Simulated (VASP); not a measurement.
Method: PBE GGA, VASP's PBE PAW potentials (set 64) (plane waves; VASP 6.6.1).

A VASP calculation is set up with these files.

### INCAR
```
SYSTEM  =  C36Si35
PREC  =  Normal; ENCUT  =  400; LREAL  =  Auto
LASPH  =  T; ISYM  =  0; NELECT  =  282.0
EDIFF  =  1E-5; NELM  =  100; NELMIN  =  4
ALGO  =  Fast
ISMEAR  =  0; SIGMA  =  0.05
GGA  =  PE
IBRION  =  2; NSW  =  60; ISIF  =  2
EDIFFG  =  -0.03
LWAVE  =  T; LCHARG  =  F
```

POSCAR:
```
C36Si35
1
    4.6409808259    -8.0384148410     0.0000000000
    4.6409808259     8.0384148410     0.0000000000
    0.0000000000     0.0000000000    10.1276834097
Si C
35 36
Direct
  0.0000000000   0.0000000000   0.0000000000
  0.9986750000   0.9935190000   0.5028560000
  0.2200850000   0.1094860000   0.7476040000
  0.1122240000   0.2220930000   0.2523140000
  0.0000000000   0.3333330000   0.0000000000
  0.0001120000   0.3317480000   0.4965490000
  0.2230820000   0.4445960000   0.7455800000
  0.1111110000   0.5555560000   0.2501800000
  0.0000000000   0.6666670000   0.0000000000
  0.0000000000   0.6666670000   0.5000000000
  0.2222220000   0.7777780000   0.7501800000
  0.1111110000   0.8888890000   0.2501800000
  0.3333330000   0.0000000000   0.0000000000
  0.3302200000   0.9970740000   0.5002590000
  0.5555560000   0.1111110000   0.7501800000
  0.4475130000   0.2288710000   0.2499970000
  0.3333330000   0.3333330000   0.0000000000
  0.5599170000   0.4495750000   0.7540550000
  0.4407220000   0.5552200000   0.2473410000
  0.3333330000   0.6666670000   0.0000000000
  0.3382410000   0.6709830000   0.4989270000
  0.5555560000   0.7777780000   0.7501800000
  0.4444440000   0.8888890000   0.2501800000
  0.6666670000   0.0000000000   0.0000000000
  0.6666670000   0.0000000000   0.5000000000
  0.8888890000   0.1111110000   0.7501800000
  0.7777780000   0.2222220000   0.2501800000
  0.6666670000   0.3333330000   0.0000000000
  0.6704650000   0.3402420000   0.4953440000
  0.8888890000   0.4444440000   0.7501800000
  0.7777780000   0.5555560000   0.2501800000
  0.6666670000   0.6666670000   0.0000000000
  0.6722270000   0.6716700000   0.5003710000
  0.8888890000   0.7777780000   0.7501800000
  0.7777780000   0.8888890000   0.2501800000
  0.0000000000   0.0000000000   0.8121600000
  0.0000000000   0.0000000000   0.3121600000
  0.2158890000   0.1078640000   0.5628170000
  0.1111110000   0.2222220000   0.0632900000
  0.0000000000   0.3333330000   0.8121600000
  0.0000000000   0.3333330000   0.3121600000
  0.2258780000   0.4457540000   0.5672040000
  0.1111110000   0.5555560000   0.0632900000
  0.0000000000   0.6666670000   0.8121600000
  0.0000000000   0.6666670000   0.3121600000
  0.2222220000   0.7777780000   0.5632900000
  0.1111110000   0.8888890000   0.0632900000
  0.3333330000   0.0000000000   0.8121600000
  0.3333330000   0.0000000000   0.3121600000
  0.5555560000   0.1111110000   0.5632900000
  0.4444440000   0.2222220000   0.0632900000
  0.3324580000   0.3296280000   0.8096660000
  0.3273980000   0.3287610000   0.3157480000
  0.5506570000   0.4441300000   0.5625610000
  0.4444440000   0.5555560000   0.0632900000
  0.3333330000   0.6666670000   0.8121600000
  0.3333330000   0.6666670000   0.3121600000
  0.5555560000   0.7777780000   0.5632900000
  0.4444440000   0.8888890000   0.0632900000
  0.6666670000   0.0000000000   0.8121600000
  0.6666670000   0.0000000000   0.3121600000
  0.8888890000   0.1111110000   0.5632900000
  0.7777780000   0.2222220000   0.0632900000
  0.6666670000   0.3333330000   0.8121600000
  0.6666670000   0.3333330000   0.3121600000
  0.8888890000   0.4444440000   0.5632900000
  0.7777780000   0.5555560000   0.0632900000
  0.6666670000   0.6666670000   0.8121600000
  0.6666670000   0.6666670000   0.3121600000
  0.8888890000   0.7777780000   0.5632900000
  0.7777780000   0.8888890000   0.0632900000
```

### KPOINTS
```
Automatic mesh
0
Gamma
1 1 1
0 0 0
```

POTCAR, in this order: Si C (PBE.64 set). Program: vasp_gam.

Output

File OSZICAR:
```
...
RMM:   6    -0.538003986214E+03   -0.10199E-03   -0.97610E-04   364   0.671E-02    0.289E-02
RMM:   7    -0.538004007046E+03   -0.20832E-04   -0.23113E-04   392   0.301E-02    0.163E-02
RMM:   8    -0.538004006774E+03    0.27214E-06   -0.35082E-05   250   0.127E-02
   6 F= -.53800401E+03 E0= -.53800401E+03  d E =-.205663E+00
       N       E                     dE             d eps       ncg     rms          rms(c)
DAV:   1    -0.538019996892E+03   -0.15990E-01   -0.56483E+00   408   0.546E+00    0.650E-01
RMM:   2    -0.538021604813E+03   -0.16079E-02   -0.73071E-02   356   0.621E-01    0.332E-01
RMM:   3    -0.538021414064E+03    0.19075E-03   -0.12750E-02   361   0.244E-01    0.230E-01
RMM:   4    -0.538020975454E+03    0.43861E-03   -0.33399E-03   359   0.117E-01    0.911E-02
RMM:   5    -0.538021076525E+03   -0.10107E-03   -0.81955E-04   382   0.559E-02    0.411E-02
RMM:   6    -0.538021093244E+03   -0.16719E-04   -0.12712E-04   358   0.253E-02    0.104E-02
RMM:   7    -0.538021095257E+03   -0.20124E-05   -0.27780E-05   237   0.117E-02
   7 F= -.53802110E+03 E0= -.53802110E+03  d E =-.222751E+00
       N       E                     dE             d eps       ncg     rms          rms(c)
DAV:   1    -0.538081491048E+03   -0.60398E-01   -0.10937E+01   376   0.795E+00    0.951E-01
RMM:   2    -0.538087967609E+03   -0.64766E-02   -0.18569E-01   356   0.102E+00    0.482E-01
RMM:   3    -0.538087596344E+03    0.37127E-03   -0.31454E-02   358   0.401E-01    0.330E-01
RMM:   4    -0.538086448926E+03    0.11474E-02   -0.76686E-03   361   0.184E-01    0.137E-01
RMM:   5    -0.538086614823E+03   -0.16590E-03   -0.21565E-03   378   0.936E-02    0.586E-02
RMM:   6    -0.538086639827E+03   -0.25004E-04   -0.36990E-04   375   0.420E-02    0.293E-02
RMM:   7    -0.538086646987E+03   -0.71605E-05   -0.95460E-05   349   0.199E-02
   8 F= -.53808665E+03 E0= -.53808665E+03  d E =-.655517E-01
       N       E                     dE             d eps       ncg     rms          rms(c)
DAV:   1    -0.538087774313E+03   -0.11345E-02   -0.25088E-01   408   0.120E+00    0.146E-01
RMM:   2    -0.538087933935E+03   -0.15962E-03   -0.43030E-03   356   0.155E-01    0.733E-02
RMM:   3    -0.538087934197E+03   -0.26148E-06   -0.76977E-04   359   0.620E-02    0.503E-02
RMM:   4    -0.538087911166E+03    0.23031E-04   -0.17594E-04   357   0.282E-02    0.235E-02
RMM:   5    -0.538087914982E+03   -0.38164E-05   -0.50888E-05   290   0.149E-02
   9 F= -.53808791E+03 E0= -.53808791E+03  d E =-.668197E-01
       N       E                     dE             d eps       ncg     rms          rms(c)
DAV:   1    -0.538103348485E+03   -0.15437E-01   -0.31924E+00   384   0.441E+00    0.478E-01
RMM:   2    -0.538104367324E+03   -0.10188E-02   -0.51256E-02   356   0.538E-01    0.230E-01
RMM:   3    -0.538103952707E+03    0.41462E-03   -0.10057E-02   357   0.218E-01    0.129E-01
RMM:   4    -0.538103910608E+03    0.42099E-04   -0.24617E-03   367   0.983E-02    0.728E-02
RMM:   5    -0.538103909939E+03    0.66905E-06   -0.52463E-04   373   0.468E-02    0.347E-02
RMM:   6    -0.538103917833E+03   -0.78934E-05   -0.11248E-04   362   0.225E-02    0.140E-02
RMM:   7    -0.538103919637E+03   -0.18046E-05   -0.23722E-05   234   0.107E-02
  10 F= -.53810392E+03 E0= -.53810392E+03  d E =-.160047E-01
       N       E                     dE             d eps       ncg     rms          rms(c)
DAV:   1    -0.538103932806E+03   -0.14973E-04   -0.23105E-03   424   0.118E-01    0.131E-02
RMM:   2    -0.538103934597E+03   -0.17913E-05   -0.42988E-05   271   0.156E-02    0.652E-03
RMM:   3    -0.538103934616E+03   -0.18772E-07   -0.82385E-06   205   0.628E-03    0.386E-03
RMM:   4    -0.538103934666E+03   -0.50593E-07   -0.19057E-06   200   0.280E-03
  11 F= -.53810393E+03 E0= -.53810393E+03  d E =-.160197E-01
       N       E                     dE             d eps       ncg     rms          rms(c)
DAV:   1    -0.538109631621E+03   -0.56970E-02   -0.10339E+00   368   0.250E+00    0.261E-01
RMM:   2    -0.538110156828E+03   -0.52521E-03   -0.16668E-02   356   0.305E-01    0.127E-01
RMM:   3    -0.538110023887E+03    0.13294E-03   -0.32721E-03   359   0.122E-01    0.609E-02
RMM:   4    -0.538110057411E+03   -0.33524E-04   -0.85440E-04   374   0.566E-02    0.285E-02
RMM:   5    -0.538110065711E+03   -0.82997E-05   -0.13191E-04   361   0.240E-02    0.196E-02
RMM:   6    -0.538110067103E+03   -0.13918E-05   -0.31079E-05   247   0.118E-02
  12 F= -.53811007E+03 E0= -.53811007E+03  d E =-.613244E-02
       N       E                     dE             d eps       ncg     rms          rms(c)
DAV:   1    -0.538110164559E+03   -0.98848E-04   -0.19666E-02   408   0.344E-01    0.361E-02
RMM:   2    -0.538110175037E+03   -0.10478E-04   -0.32815E-04   356   0.428E-02    0.175E-02
RMM:   3    -0.538110173467E+03    0.15698E-05   -0.68369E-05   314   0.174E-02    0.866E-03
RMM:   4    -0.538110174192E+03   -0.72507E-06   -0.14877E-05   221   0.785E-03
  13 F= -.53811017E+03 E0= -.53811017E+03  d E =-.623953E-02
       N       E                     dE             d eps       ncg     rms          rms(c)
DAV:   1    -0.538112638280E+03   -0.24648E-02   -0.44993E-01   360   0.164E+00    0.170E-01
RMM:   2    -0.538112789384E+03   -0.15110E-03   -0.63181E-03   356   0.184E-01    0.814E-02
RMM:   3    -0.538112775147E+03    0.14237E-04   -0.14215E-03   359   0.770E-02    0.484E-02
RMM:   4    -0.538112778640E+03   -0.34930E-05   -0.34934E-04   377   0.353E-02    0.289E-02
RMM:   5    -0.538112778093E+03    0.54693E-06   -0.59533E-05   297   0.163E-02
  14 F= -.53811278E+03 E0= -.53811278E+03  d E =-.260390E-02
       N       E                     dE             d eps       ncg     rms          rms(c)
DAV:   1    -0.538112801784E+03   -0.23144E-04   -0.41825E-03   424   0.158E-01    0.171E-02
RMM:   2    -0.538112804295E+03   -0.25109E-05   -0.70460E-05   316   0.194E-02    0.834E-03
RMM:   3    -0.538112804820E+03   -0.52473E-06   -0.16743E-05   216   0.835E-03    0.527E-03
RMM:   4    -0.538112804982E+03   -0.16236E-06   -0.36250E-06   200   0.372E-03
  15 F= -.53811280E+03 E0= -.53811280E+03  d E =-.263079E-02
       N       E                     dE             d eps       ncg     rms          rms(c)
DAV:   1    -0.538113684848E+03   -0.88003E-03   -0.15393E-01   368   0.958E-01    0.106E-01
RMM:   2    -0.538113796623E+03   -0.11177E-03   -0.26379E-03   356   0.121E-01    0.543E-02
RMM:   3    -0.538113797856E+03   -0.12333E-05   -0.51808E-04   364   0.483E-02    0.359E-02
RMM:   4    -0.538113788138E+03    0.97177E-05   -0.12110E-04   364   0.220E-02    0.184E-02
RMM:   5    -0.538113789077E+03   -0.93876E-06   -0.27298E-05   237   0.110E-02
  16 F= -.53811379E+03 E0= -.53811379E+03  d E =-.984095E-03
       N       E                     dE             d eps       ncg     rms          rms(c)
DAV:   1    -0.538113802306E+03   -0.14167E-04   -0.28467E-03   416   0.130E-01    0.150E-02
RMM:   2    -0.538113805465E+03   -0.31590E-05   -0.57258E-05   311   0.178E-02    0.791E-03
RMM:   3    -0.538113805807E+03   -0.34213E-06   -0.10937E-05   210   0.718E-03    0.542E-03
RMM:   4    -0.538113805748E+03    0.58921E-07   -0.25892E-06   198   0.314E-03
  17 F= -.53811381E+03 E0= -.53811381E+03  d E =-.100077E-02
       N       E                     dE             d eps       ncg     rms          rms(c)
DAV:   1    -0.538114181054E+03   -0.37525E-03   -0.10103E-01   376   0.776E-01    0.833E-02
RMM:   2    -0.538114227373E+03   -0.46319E-04   -0.14577E-03   356   0.894E-02    0.402E-02
RMM:   3    -0.538114219914E+03    0.74596E-05   -0.29568E-04   357   0.369E-02    0.182E-02
RMM:   4    -0.538114225705E+03   -0.57919E-05   -0.78160E-05   323   0.168E-02
  18 F= -.53811423E+03 E0= -.53811423E+03  d E =-.419958E-03
```

OUTCAR:
```
------------------------ aborting loop because EDIFF is reached ----------------------------------------
  FORCE on cell =-STRESS in cart. coord.  units (eV):
  Direction    XX          YY          ZZ          XY          YZ          ZX
  --------------------------------------------------------------------------------------
  Total      -15.1975656    -15.0896490    -30.6444530     -0.0001170     -0.0002635     -0.0007755
  in kB      -32.2228766    -31.9940646    -64.9743815     -0.0002481     -0.0005587     -0.0016443
  external PRESSURE =     -43.0637743 kB  Pullay stress =       0.0000000 kB
  volume of cell :      755.65
      direct lattice vectors                 reciprocal lattice vectors
     4.640980826 -8.038414841  0.000000000     0.107735847 -0.062201318  0.000000000
     4.640980826  8.038414841  0.000000000     0.107735847  0.062201318  0.000000000
     0.000000000  0.000000000 10.127683410     0.000000000  0.000000000  0.098739263
  FREE ENERGIE OF THE ION-ELECTRON SYSTEM (eV)
  ---------------------------------------------------
  free  energy   TOTEN  =      -538.1142257055 eV

  energy  without entropy=     -538.1142257055  energy(sigma->0) =     -538.11422571

 reached required accuracy - stopping structural energy minimisation
```
(Selected blocks of OUTCAR.)

**CONTCAR**
```
C36Si35
   1.00000000000000
     4.6409808258999998   -8.0384148409999998    0.0000000000000000
     4.6409808258999998    8.0384148409999998    0.0000000000000000
     0.0000000000000000    0.0000000000000000   10.1276834096999995
  Si              C
    35    36
Direct
     0.9990472226282530    0.9989174738898012    0.0018560668315461
     0.9972335318982163    0.0024161017379459    0.4967180339493649
     0.2210198002518639    0.1087019177646338    0.7536328907541434
     0.1073984763939506    0.2204925280376713    0.2497867884509133
     0.9990918853263654    0.3335911382984103    0.0018274992782547
     0.9973219654753659    0.3282878736063404    0.4967181277446072
     0.2210431667501849    0.4456839607714626    0.7536000634233319
     0.1108921375453110    0.5558272073397618    0.2510453468246004
     0.9999748773779195    0.6667148916756914    0.0016301334380127
     0.0000296659100454    0.6666902354237262    0.5007299496740745
     0.2219080415112228    0.7776241599184197    0.7536376986923339
     0.1109101946320028    0.8886482856034132    0.2510673759490442
     0.3331030328100685    0.9989312751216581    0.0018613145917326
     0.3384200538074797    0.0024717269650368    0.4967394720512163
     0.5556228139171288    0.1111822389206259    0.7523166578685230
     0.4462140182935580    0.2204901076449060    0.2498221491840169
     0.3333466023331665    0.3333683514784289    0.0008274903415214
     0.5580040957385657    0.4457074163111892    0.7536371497915739
     0.4461833689427042    0.5593263321440621    0.2497530191118605
     0.3331193402995232    0.6676300143933662    0.0018541615737818
     0.3384859533257145    0.6694519035018203    0.4967257840634229
     0.5556053012627487    0.7779572253859761    0.7523152901761595
     0.4455025629904745    0.8895311508942556    0.2493809179678144
     0.6666566041637060    0.0000903332389608    0.9997145945125042
     0.6666678347102643    0.0001360152255781    0.4999613461455275
     0.8888164958578337    0.1111331720891511    0.7523092501888686
     0.7772406687279397    0.2213148884140783    0.2493619269769743
     0.6677440168832693    0.3335995912361269    0.0018450981113613
     0.6642873587021374    0.3283493583310761    0.4967323462621355
     0.8890724140021928    0.4447752633804735    0.7536223521376614
     0.7780971530227451    0.5558622543134423    0.2510437233879959
     0.6677441318988135    0.6676149269395857    0.0018759474088402
     0.6642413438880341    0.6694492689525081    0.4967113829251633
     0.8890339695749501    0.7776301755406031    0.7536638894254899
     0.7771402068616170    0.8895133504628970    0.2493670184573672
     0.9995801863120132    0.0001528666465855    0.8141005471601598
     0.9992181339565951    0.9997535153502207    0.3116728480299919
     0.2066040139182198    0.0799388316940712    0.5685817054201496
     0.1101456367617236    0.2217877236948541    0.0593618757886998
     0.9996241176156395    0.3328225944749766    0.8140682591895226
     0.9992394377044361    0.3330172867880096    0.3116394547197405
     0.2066940177730224    0.4600544517842561    0.5685590865036924
     0.1110424433401053    0.5556839617867183    0.0620679779560697
     0.9999882022131619    0.6666935735144337    0.8136088228652349
     0.9999861379304746    0.6667492179607353    0.3138756668806487
     0.2212983058085546    0.7773702509659903    0.5636422793615677
     0.1110254652723014    0.8888065135453637    0.0620838711568484
     0.3338847462585982    0.0001395755555372    0.8140962913539005
     0.3337283140271622    0.9997790131040055    0.3116654681835427
     0.5556577915642940    0.1111157091735623    0.5621567043173085
     0.4448783566704687    0.2217529868656873    0.0594024426087673
     0.3333487540333166    0.3333210494678729    0.8100052996596890
     0.3332377917141555    0.3334070430088291    0.2821404575667639
     0.5867050967166533    0.4601192850047885    0.5685916734236635
     0.4448625293932361    0.5565326363807330    0.0593613423015405
     0.3339016490738529    0.6671160722768154    0.8140907358622810
     0.3336796996220274    0.6675025743249393    0.3116660479130419
     0.5557132314682590    0.7781507787054869    0.5621676234916542
     0.4449600160212887    0.8892001410722004    0.0615557329732379
     0.6666573046892033    0.0000685468733709    0.8125796406218810
     0.6666407823749436    0.0001405067833248    0.3127287233510314
     0.8886581966587602    0.1110494240157216    0.5621451389637889
     0.7775281722828951    0.2217979872858332    0.0615733180095016
     0.6665724117673296    0.3328488923697098    0.8140924536371763
     0.6669831555847333    0.3330554470281195    0.3116419027226320
     0.8893724427623975    0.4454276962870135    0.5636060648875344
     0.7779031525391298    0.5556972814616568    0.0620661120078085
     0.6665231565539945    0.6671272268136530    0.8141112274020266
     0.6668931921644049    0.6674428508434718    0.3116590269429415
     0.8893337156027314    0.7772600800763236    0.5636607466046546
     0.7774749341345517    0.8892212920620298    0.0615441724895877
```

At this cut-off the stress carries a Pulay error, which pulls relaxed volumes low. The cell is charged, with a uniform compensating background. The supercell is sampled at Γ alone, which is coarse: total energies, pressure and levels can be off, energies of defects by several tenths of an eV.

The cell is a supercell with a defect, built from SiC (4h): vac_Si, charge +2. The run is not spin-polarised, so no state with unpaired spins was tried.
